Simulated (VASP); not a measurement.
# LuB2Os3 in VASP: further runs, part 2 of 2

VASP 6.6.1. The steps go on from the part before.

## Step 4: Single point, PBE

INCAR reads:

```
PREC = Accurate
ENCUT = 520
EDIFF = 1E-6
ISMEAR = 0
SIGMA = 0.1
LREAL = F
LASPH = T
NELM = 100
ALGO = Normal
ISIF = 2
LWAVE = F
LCHARG = F
GGA = PE
NBANDS = 36
```

KPOINTS reads:

```
Automatic mesh
0
Gamma
  3 3 1
```

POSCAR reads:

```
LuB2Os3
1.0
    5.5421800000      0.0000000000      0.0000000000
   -2.8555110000      5.6695750000      0.0000000000
    0.0000000000      0.0000000000     14.4999070000
B Os Lu
2 3 1
Direct
    0.8196626420      0.5889884162      0.1316482926
    0.4299480562      0.8012410101      0.0871749729
    0.0367773159      0.5736726298      0.0374898956
    0.5806244171      0.1870597002      0.1248454904
    0.5175918689      0.5488601879      0.0365394757
    0.0221982616      0.0693300644      0.0285082518
```

Potentials or basis: VASP PAW PBE potentials, release 64 (B, Os, Lu).

Started as:

```console
cat potpaw_PBE.64/B/POTCAR potpaw_PBE.64/Os/POTCAR potpaw_PBE.64/Lu/POTCAR > POTCAR
mpirun -np 1 vasp_std > vasp.out
```

OUTCAR:

```text
PREC = Accurate
   ENCUT = 520
   EDIFF = 1E-6
   ISMEAR = 0
   LREAL = F
   LASPH = T
   NELM = 100
   ISIF = 2
   GGA = PE

 ion  position               nearest neighbor table
   1  0.820  0.589  0.132-   3 1.85   5 2.09   4 2.29
   2  0.430  0.801  0.087-   5 2.01   3 2.13   4 2.27
   3  0.037  0.574  0.037-   1 1.85   2 2.13   5 2.74   5 2.81   4 2.90   6 3.17   6 3.19
   4  0.581  0.187  0.125-   2 2.27   1 2.29   5 2.79   3 2.90   6 3.16   6 3.19
   5  0.518  0.549  0.037-   2 2.01   1 2.09   3 2.74   4 2.79   3 2.81   6 3.05   6 3.23
   6  0.022  0.069  0.029-   5 3.05   4 3.16   3 3.17   4 3.19   3 3.19   5 3.23

  LATTYP: Found a simple monoclinic cell.
 ALAT       =     5.5421800000
 B/A-ratio  =     2.6162822211
 C/A-ratio  =     1.1320339371
 COS(beta)  =    -0.4282270438

  Lattice vectors:

 A1 = (   5.5421800000,   0.0000000000,   0.0000000000)
 A2 = (   0.0000000000,   0.0000000000,  14.4999070000)
 A3 = (  -2.6866690000,  -5.6695750000,   0.0000000000)

Analysis of symmetry for initial positions (statically):
=====================================================================
 Subroutine PRICEL returns:
[... 164 lines left out ...]
 cond. band min:      -2.4892135290   @ k =   0.3333   0.0000   0.0000
 fundamental gap:      0.0716877179
 Fermi energy:        -2.5575921903

 k-point     1 :       0.0000    0.0000    0.0000
  band No.  band energies     occupation
      1     -59.3607      2.00000
      2     -30.2136      2.00000
      3     -29.8695      2.00000
      4     -29.8158      2.00000
      5     -11.0549      2.00000
      6      -8.8520      2.00000
[... 184 lines left out ...]
     35       0.5084      0.00000
     36       0.8118      0.00000

------------------------ aborting loop because EDIFF is reached ----------------------------------------

  FORCE on cell =-STRESS in cart. coord.  units (eV):
  Direction    XX          YY          ZZ          XY          YZ          ZX
  --------------------------------------------------------------------------------------
  -------------------------------------------------------------------------------------
  Total      -12.7761883    -17.9057480     -1.2483336     -0.3756515      0.3811962     -2.2170042
  in kB      -44.9278398    -62.9660865     -4.3898017     -1.3209894      1.3404877     -7.7961600
  external PRESSURE =     -37.4279093 kB  Pullay stress =       0.0000000 kB

 VOLUME and BASIS-vectors are now :
 -----------------------------------------------------------------------------
  energy-cutoff  :      520.00
  volume of cell :      455.61
      direct lattice vectors                 reciprocal lattice vectors
     5.542180000  0.000000000  0.000000000     0.180434414  0.090876733  0.000000000
    -2.855511000  5.669575000  0.000000000     0.000000000  0.176380064  0.000000000
     0.000000000  0.000000000 14.499907000     0.000000000  0.000000000  0.068965960

 POSITION                                       TOTAL-FORCE (eV/Angst)
 -----------------------------------------------------------------------------------
      2.86085      3.33931      1.90889        -1.584309     -1.156579      1.359206
      0.09490      4.54270      1.26403        -0.026426      2.079205      0.193242
     -1.43430      3.25248      0.54360         1.164837     -0.519200     -0.907092
      2.68377      1.06055      1.81025        -0.041959      0.338067     -2.393499
      1.30131      3.11180      0.52982         0.690958     -0.529563      0.669350
     -0.07495      0.39307      0.41337        -0.203102     -0.211930      1.078793
 -----------------------------------------------------------------------------------
    total drift:                                0.000232     -0.001065     -0.000498

  FREE ENERGIE OF THE ION-ELECTRON SYSTEM (eV)
  ---------------------------------------------------
  free  energy   TOTEN  =       -42.2508772303 eV

  energy  without entropy=      -42.2031108324  energy(sigma->0) =      -42.22699403
```

OSZICAR:

```text
N       E                     dE             d eps       ncg     rms          rms(c)
DAV:   1     0.425237775852E+03    0.42524E+03   -0.19083E+04   480   0.220E+03
DAV:   2     0.263970122651E+02   -0.39884E+03   -0.37972E+03   480   0.649E+02
DAV:   3    -0.402556295950E+02   -0.66653E+02   -0.64884E+02   552   0.130E+02
[... 17 lines left out ...]
DAV:  21    -0.422508320172E+02   -0.86915E-04   -0.51361E-06   372   0.760E-03    0.172E-03
DAV:  22    -0.422508640052E+02   -0.31988E-04   -0.14308E-06   308   0.379E-03    0.126E-03
DAV:  23    -0.422508727567E+02   -0.87515E-05   -0.52559E-07   316   0.273E-03    0.502E-04
DAV:  24    -0.422508764240E+02   -0.36672E-05   -0.25897E-07   284   0.175E-03    0.346E-04
DAV:  25    -0.422508772303E+02   -0.80638E-06   -0.82788E-08   280   0.113E-03
   1 F= -.42250877E+02 E0= -.42226994E+02  d E =-.477664E-01
```

stdout:

```text
POSCAR found type information on POSCAR B OsLu
 POSCAR found :  3 types and       6 ions
 scaLAPACK will be used
 LDA part: xc-table for (Slater+PW92), standard interpolation
 POSCAR, INCAR and KPOINTS ok, starting setup
 FFT: planning ... GRIDC
 FFT: planning ... GRID_SOFT
 FFT: planning ... GRID
 WAVECAR not read
 entering main loop
```

Run time: 4.7 min. Hardware: 1 thread of Intel Xeon Platinum 8488C (Sapphire Rapids), shared host; peak memory 0.5 GiB.

What came out:

| Property | Result |
| --- | --- |
| Free energy | -42.2509 eV |
| Largest force | 2.418 eV/Å |
| Band gap on the k mesh | none (metal or under the smearing width) |

Forces on the atoms (eV/Å):
```
B   -1.584 -1.157  1.359
B   -0.026  2.079  0.193
Os   1.165 -0.519 -0.907
Os  -0.042  0.338 -2.393
Os   0.691 -0.530  0.669
Lu  -0.203 -0.212  1.079
```

Caveat: the k mesh is coarse (spacing up to 0.42 Å⁻¹), so the values aren't converged. The run has no spin-orbit coupling, so splittings on Lu, Os are missing.

## Step 5: Molecular dynamics, PBE

INCAR reads:

```
PREC = Accurate ; ENCUT = 520
EDIFF = 1E-5 ; ISMEAR = 0
SIGMA = 0.1 ; LREAL = False
LASPH = True ; NELM = 100
ALGO = Normal ; ISIF = 2
LWAVE = False ; LCHARG = False
GGA = PE ; NBANDS = 36
IBRION = 0 ; NSW = 20
POTIM = 0.5 ; TEBEG = 900.0
TEEND = 900.0 ; ISYM = 0
NELMIN = 4 ; RANDOM_SEED = 406554 0 0
MDALGO = 1 ; ANDERSEN_PROB = 0.0
```

KPOINTS reads:

```
regular mesh
0
Gamma
  3 3 1
```

POSCAR reads:

```
LuB2Os3
1.0
    5.5421800000      0.0000000000      0.0000000000
   -2.8555110000      5.6695750000      0.0000000000
    0.0000000000      0.0000000000     14.4999070000
B Os Lu
2 3 1
Direct
    0.8320050000      0.5962280000      0.1395480000
    0.4226950000      0.8138850000      0.0947020000
    0.0368080000      0.5721680000      0.0390950000
    0.5760970000      0.1809690000      0.1240700000
    0.5216470000      0.5514340000      0.0352870000
    0.0223640000      0.0735610000      0.0280150000
```

Potentials or basis: VASP PAW PBE potentials, release 64 (B, Os, Lu).

Started as:

```console
cat potpaw_PBE.64/B/POTCAR potpaw_PBE.64/Os/POTCAR potpaw_PBE.64/Lu/POTCAR > POTCAR
mpirun -np 1 vasp_std > vasp.out
```

OUTCAR:

```text
PREC = Accurate
   ENCUT = 520
   EDIFF = 1E-5
   ISMEAR = 0
   LREAL = False
   LASPH = True
   NELM = 100
   ISIF = 2
   GGA = PE
   IBRION = 0
   NSW = 20
   POTIM = 0.5
   TEBEG = 900.0
   ISYM = 0
   NELMIN = 4

 ion  position               nearest neighbor table
   1  0.832  0.596  0.140-   3 1.89   5 2.21   4 2.38
   2  0.423  0.814  0.095-   4 2.13   3 2.15   5 2.15
   3  0.037  0.572  0.039-   1 1.89   2 2.15   5 2.75   5 2.80   4 2.92   6 3.13   6 3.22
   4  0.576  0.181  0.124-   2 2.13   1 2.38   5 2.81   3 2.92   6 3.15   6 3.17
   5  0.522  0.551  0.035-   2 2.15   1 2.21   3 2.75   3 2.80   4 2.81   6 3.05   6 3.23
   6  0.022  0.074  0.028-   5 3.05   3 3.13   4 3.15   4 3.17   3 3.22   5 3.23

IMPORTANT INFORMATION: All symmetrisations will be switched off!
NOSYMM: (Re-)initialisation of all symmetry stuff for point group C_1.

[... 285 lines left out ...]
 number of electron      55.0000005 magnetization

------------------------ aborting loop because EDIFF is reached ----------------------------------------
[... 95 lines left out ...]
--------------------------------------- Ionic step       20  -------------------------------------------

 number of electron      55.0000006 magnetization

 Free energy of the ion-electron system (eV)
  ---------------------------------------------------
  ext. energy  EPLUGINS =         0.00000000
  ---------------------------------------------------
  free energy    TOTEN  =       -42.52416042 eV

  energy without entropy =      -42.47358150  energy(sigma->0) =      -42.49887096

 E-fermi :  -2.6010     XC(G=0):  -3.7267

 val. band max:       -2.7042773832   @ k =   0.0000   0.0000   0.0000
 cond. band min:      -2.5948549115   @ k =   0.3333   0.3333   0.0000
 fundamental gap:      0.1094224717
 Fermi energy:        -2.6010325805

 k-point     1 :       0.0000    0.0000    0.0000
  band No.  band energies     occupation
      1     -59.3877      2.00000
      2     -30.2383      2.00000
      3     -29.8967      2.00000
      4     -29.8440      2.00000
      5     -10.9651      2.00000
      6      -8.7595      2.00000
[... 223 lines left out ...]
  ENERGY OF THE ELECTRON-ION-THERMOSTAT SYSTEM (eV)
  ---------------------------------------------------
% ion-electron   TOTEN  =       -42.524160  see above
  kinetic energy EKIN   =         0.903482
  kin. lattice  EKIN_LAT=         0.000000  (temperature 1397.92 K)
  nose potential ES     =         0.000000
  nose kinetic   EPS    =         0.000000
  ---------------------------------------------------
  total energy   ETOTAL =       -41.620679 eV
```

OSZICAR:

```text
N       E                     dE             d eps       ncg     rms          rms(c)
DAV:   1     0.420492211677E+03    0.42049E+03   -0.19081E+04   480   0.220E+03
DAV:   2     0.258530124583E+02   -0.39464E+03   -0.37210E+03   472   0.652E+02
DAV:   3    -0.393227315843E+02   -0.65176E+02   -0.63325E+02   544   0.128E+02
[... 132 lines left out ...]
       N       E                     dE             d eps       ncg     rms          rms(c)
DAV:   1    -0.425241649390E+02   -0.20244E-01   -0.31455E-03   352   0.587E-01    0.862E-03
DAV:   2    -0.425241629514E+02    0.19876E-05   -0.57187E-05   328   0.371E-02    0.179E-02
DAV:   3    -0.425241586813E+02    0.42701E-05   -0.21271E-05   216   0.333E-02    0.301E-03
DAV:   4    -0.425241604247E+02   -0.17433E-05   -0.40834E-06   216   0.106E-02
     20 T=  1398. E= -.41620679E+02 F= -.42524160E+02 E0= -.42498871E+02  EK= 0.90348E+00 SP= 0.00E+00 SK= 0.00E+00
```

It took 15 min on 1 thread of Intel Xeon Platinum 8488C (Sapphire Rapids), shared host; peak memory 0.71 GiB.

Step by step:
```csv
step,potential energy change (eV),largest force (eV/Å),pressure (GPa),volume (Å³),temperature (K)
1,0.0000,2.2274,-4.72,455.61,907
2,-0.0096,2.2274,-4.74,455.61,922
3,-0.0202,2.2282,-4.76,455.61,938
4,-0.0318,2.2273,-4.78,455.61,956
5,-0.0444,2.2285,-4.80,455.61,976
6,-0.0579,2.2287,-4.81,455.61,996
7,-0.0724,2.2286,-4.83,455.61,1019
8,-0.0877,2.2293,-4.84,455.61,1042
9,-0.1038,2.2279,-4.85,455.61,1067
10,-0.1208,2.2289,-4.85,455.61,1094
11,-0.1385,2.2280,-4.86,455.61,1121
12,-0.1569,2.2262,-4.86,455.61,1150
13,-0.1759,2.2250,-4.86,455.61,1179
14,-0.1954,2.2234,-4.85,455.61,1209
15,-0.2154,2.2201,-4.85,455.61,1240
16,-0.2357,2.2180,-4.84,455.61,1271
17,-0.2562,2.2144,-4.83,455.61,1303
18,-0.2768,2.2106,-4.81,455.61,1335
19,-0.2973,2.2066,-4.79,455.61,1367
20,-0.3175,2.2018,-4.77,455.61,1398
```

Caveat: the k mesh is coarse (spacing up to 0.42 Å⁻¹), so the values aren't converged. Spin-orbit coupling is left out, which matters for the levels of Lu, Os.
